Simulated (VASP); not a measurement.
Method: LDA (Ceperley-Alder, Perdew-Zunger), VASP's LDA PAW potentials (set 64) (plane waves; VASP 6.6.1).

VASP ran on this input.

### POSCAR
```
Na2S
1.0
  0.0000000000   2.8850656910   2.8850656910
  2.8850656910   0.0000000000   2.8850656910
  2.8850656910   2.8850656910   0.0000000000
Na S
2 1
direct
  0.2500000000   0.2500000000   0.2500000000
  0.7500000000   0.7500000000   0.7500000000
  0.0000000000   0.0000000000   0.0000000000
```

INCAR:
```
# general
SYSTEM   =  Na2S
PREC     =  Accurate
ENCUT    =  500
LREAL    =  F
LASPH    =  T

# electronic loop
EDIFF    =  1E-6
NELM     =  100
ALGO     =  Normal

# smearing
ISMEAR   =  0
SIGMA    =  0.05

# ions
IBRION   =  2
NSW      =  40
ISIF     =  3
EDIFFG   =  -0.02
PSTRESS  =  300

# output
LWAVE    =  F
LCHARG   =  F
```

### KPOINTS
```
Automatic
0
G
7 7 7
0 0 0
```

POTCAR, in this order: Na_pv S (LDA.64 set). Program: vasp_std.

Output

**OUTCAR**
```
 ion  position               nearest neighbor table
   1  0.250  0.250  0.250-   3 2.50   3 2.50   3 2.50   3 2.50
   2  0.750  0.750  0.750-   3 2.50   3 2.50   3 2.50   3 2.50
   3  0.000  0.000  0.000-   1 2.50   2 2.50   2 2.50   2 2.50   2 2.50   1 2.50   1 2.50   1 2.50
  LATTYP: Found a face centered cubic cell.
 ALAT       =     5.7701313820
 Subroutine PRICEL returns:
 Original cell was already a primitive cell.
 Subroutine GETGRP returns: Found 48 space group operations
The static configuration has the point symmetry O_h .
The dynamic configuration has the point symmetry O_h .
 Subroutine INISYM returns: Found 48 space group operations
 Subroutine IBZKPT returns following result:
 Found     20 irreducible k-points:

 Following reciprocal coordinates:
            Coordinates               Weight
  0.000000  0.000000  0.000000      1.000000
  0.142857  0.000000  0.000000      8.000000
  0.285714  0.000000  0.000000      8.000000
  0.428571  0.000000  0.000000      8.000000
  0.142857  0.142857  0.000000      6.000000
  0.285714  0.142857  0.000000     24.000000
  0.428571  0.142857  0.000000     24.000000
 -0.428571  0.142857  0.000000     24.000000
 -0.285714  0.142857  0.000000     24.000000
 -0.142857  0.142857  0.000000     12.000000
  0.285714  0.285714  0.000000      6.000000
  0.428571  0.285714  0.000000     24.000000
 -0.428571  0.285714  0.000000     24.000000
 -0.285714  0.285714  0.000000     12.000000
  0.428571  0.428571  0.000000      6.000000
 -0.428571  0.428571  0.000000     12.000000
  0.428571  0.285714  0.142857     24.000000
 -0.428571  0.285714  0.142857     48.000000
 -0.428571  0.428571  0.142857     24.000000
 -0.285714  0.428571  0.142857     24.000000
   k-points           NKPTS =     20   k-points in BZ     NKDIM =     20   number of bands    NBANDS=     14
   number of dos      NEDOS =    301   number of ions     NIONS =      3
   total plane-waves  NPLWV =  27000
...
```

**OSZICAR**
```
       N       E                     dE             d eps       ncg     rms          rms(c)
DAV:   1     0.149197271805E+03    0.14920E+03   -0.10949E+04   560   0.164E+03
DAV:   2    -0.821280454745E+00   -0.15002E+03   -0.14661E+03   596   0.392E+02
DAV:   3    -0.108440755150E+02   -0.10023E+02   -0.99983E+01   686   0.967E+01
DAV:   4    -0.110259955346E+02   -0.18192E+00   -0.18181E+00   716   0.132E+01
DAV:   5    -0.110289783454E+02   -0.29828E-02   -0.29827E-02   668   0.171E+00    0.445E+00
DAV:   6    -0.102054882303E+02    0.82349E+00   -0.16340E+00   766   0.885E+00    0.398E+00
DAV:   7    -0.101087493039E+02    0.96739E-01   -0.28526E-01   620   0.328E+00    0.235E+00
DAV:   8    -0.100999377154E+02    0.88116E-02   -0.11367E-02   710   0.140E+00    0.206E-01
DAV:   9    -0.100999123752E+02    0.25340E-04   -0.21935E-03   796   0.695E-01    0.129E-01
DAV:  10    -0.100998805544E+02    0.31821E-04   -0.52171E-04   608   0.173E-01    0.408E-02
DAV:  11    -0.100998729186E+02    0.76358E-05   -0.49031E-05   620   0.912E-02    0.294E-02
DAV:  12    -0.100998726184E+02    0.30022E-06   -0.39961E-06   704   0.139E-02
   1 F= -.11068065E+01 E0= -.11068065E+01  d E =-.110681E+01
       N       E                     dE             d eps       ncg     rms          rms(c)
DAV:   1    -0.110139173307E+02   -0.91404E+00   -0.50159E+01   686   0.126E+02    0.112E+01
DAV:   2    -0.941792305787E+01    0.15960E+01   -0.22510E+00   680   0.232E+01    0.508E+00
DAV:   3    -0.891612781248E+01    0.50180E+00   -0.79973E-01   692   0.140E+01    0.280E+00
DAV:   4    -0.889281927531E+01    0.23309E-01   -0.37929E-02   574   0.258E+00    0.191E+00
DAV:   5    -0.887418385738E+01    0.18635E-01   -0.25017E-03   820   0.856E-01    0.342E-01
DAV:   6    -0.887397858316E+01    0.20527E-03   -0.46142E-04   706   0.362E-01    0.986E-02
DAV:   7    -0.887394641880E+01    0.32164E-04   -0.46421E-05   662   0.926E-02    0.144E-02
DAV:   8    -0.887394606793E+01    0.35087E-06   -0.70797E-07   448   0.944E-03
   2 F= -.11285842E+01 E0= -.11285842E+01  d E =-.217777E-01
       N       E                     dE             d eps       ncg     rms          rms(c)
DAV:   1    -0.100030560852E+02   -0.11291E+01   -0.12841E+01   686   0.750E+01    0.472E+00
DAV:   2    -0.965973091051E+01    0.34333E+00   -0.45201E-01   680   0.103E+01    0.225E+00
DAV:   3    -0.955013104193E+01    0.10960E+00   -0.16259E-01   686   0.657E+00    0.919E-01
DAV:   4    -0.954270237680E+01    0.74287E-02   -0.75306E-03   566   0.105E+00    0.491E-01
DAV:   5    -0.954079506899E+01    0.19073E-02   -0.24100E-04   774   0.290E-01    0.138E-01
DAV:   6    -0.954076870174E+01    0.26367E-04   -0.43731E-05   680   0.110E-01    0.617E-02
DAV:   7    -0.954076333875E+01    0.53630E-05   -0.14310E-05   602   0.455E-02    0.872E-03
DAV:   8    -0.954076301693E+01    0.32182E-06   -0.49649E-07   280   0.885E-03
   3 F= -.12289959E+01 E0= -.12289959E+01  d E =-.122189E+00
```

**OUTCAR**
```
------------------------ aborting loop because EDIFF is reached ----------------------------------------
  FORCE on cell =-STRESS in cart. coord.  units (eV):
  Direction    XX          YY          ZZ          XY          YZ          ZX
  --------------------------------------------------------------------------------------
  Total        8.2777838      8.2777838      8.2777838     -0.0000000     -0.0000000      0.0000000
  in kB      298.7734255    298.7734255    298.7734255     -0.0000000     -0.0000000      0.0000000
  external PRESSURE =      -1.2265745 kB  Pullay stress =     300.0000000 kB
  volume of cell :       44.39
      direct lattice vectors                 reciprocal lattice vectors
     0.000000000  2.810288456  2.810288456    -0.177917679  0.177917679  0.177917679
     2.810288456  0.000000000  2.810288456     0.177917679 -0.177917679  0.177917679
     2.810288456  2.810288456  0.000000000     0.177917679  0.177917679 -0.177917679
 POSITION                                       TOTAL-FORCE (eV/Angst)
 -----------------------------------------------------------------------------------
      1.40514      1.40514      1.40514         0.000000      0.000000      0.000000
      4.21543      4.21543      4.21543        -0.000000     -0.000000     -0.000000
      0.00000      0.00000      0.00000         0.000000     -0.000000      0.000000
 -----------------------------------------------------------------------------------
    total drift:                                0.000000     -0.000000      0.000000
  FREE ENERGIE OF THE ION-ELECTRON SYSTEM (eV)
  ---------------------------------------------------
  free  energy   TOTEN  =        -9.5407630169 eV

  energy  without entropy=       -9.5407630169  energy(sigma->0) =       -9.54076302
  enthalpy is  TOTEN    =        -1.2289959022 eV   P V=        8.3117671147

 reached required accuracy - stopping structural energy minimisation
```
(Selected blocks of OUTCAR.)

File CONTCAR:
```
Na2S
   1.00000000000000
     0.0000000000000000    2.8102884562277843    2.8102884562277843
     2.8102884562277843    0.0000000000000000    2.8102884562277843
     2.8102884562277843    2.8102884562277843    0.0000000000000000
  Na              S
     2     1
Direct
     0.2500000000000000    0.2500000000000000    0.2500000000000000
     0.7500000000000000    0.7500000000000000    0.7500000000000000
     0.0000000000000000    0.0000000000000000    0.0000000000000000
```

Energy and stress use the plane-wave basis of the starting cell.

The compound is Na2S in the antifluorite structure. This run relaxes it under an external pressure of 30 GPa. Symmetry was kept, so distortions that lower it aren't found.
